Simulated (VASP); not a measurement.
**TlB: single point with PBE**

TlB:

```
CELL_PARAMETERS angstrom
0.00000 2.73578 2.73578
2.73578 0.00000 2.73578
2.73578 2.73578 0.00000
ATOMIC_POSITIONS crystal
Tl 0.75000 0.75000 0.75000
B 0.00000 0.00000 0.00000
```

The cell was built by a generator and needn't be a form met in nature.

The cell isn't the ideal one: species swapped into the SiGe type (F-43m, No. 216).

```yaml
Program: VASP 6.6.1
Task: single point
Functional: PBE
Potentials_or_basis: VASP PAW PBE potentials, release 64 (Tl_d, B)
Cutoff: 520 eV
k_mesh: 6 × 6 × 6
Occupations: gaussian, width 0.1 eV
Spin: no spin polarisation
Dipole_correction: no
Further_INCAR_settings: ALGO = Normal; EDIFF = 1e-06; NBANDS = 15
```

- Pressure: -0.2 GPa
- Band gap on the k mesh: none (metal or under the smearing width)

Levels at points of the mesh, in eV from the Fermi level:
| k point | band 4 | band 5 | band 6 | band 7 | band 8 | band 9 | band 10 | band 11 | band 12 | band 13 |
| --- | --- | --- | --- | --- | --- | --- | --- | --- | --- | --- |
| (0.00, 0.00, 0.00) | -11.01 | -11.01 | -10.51 | 2.48 | 2.48 | 2.48 | 3.40 | 6.85 | 6.85 | 6.85 |
| (0.50, 0.00, 0.00) | -10.95 | -10.95 | -7.41 | -5.11 | 1.04 | 1.04 | 3.80 | 7.77 | 7.77 | 8.19 |
| (0.50, 0.50, 0.00) | -11.03 | -10.90 | -5.84 | -5.47 | -0.87 | -0.87 | 4.03 | 4.22 | 10.07 | 11.70 |

Run time: 8.3 s on 1 thread of AMD EPYC 9R45 (Zen 5), with other jobs on the host, peak memory 0.13 GiB.

Spin-orbit coupling is left out, which matters for the levels of Tl.
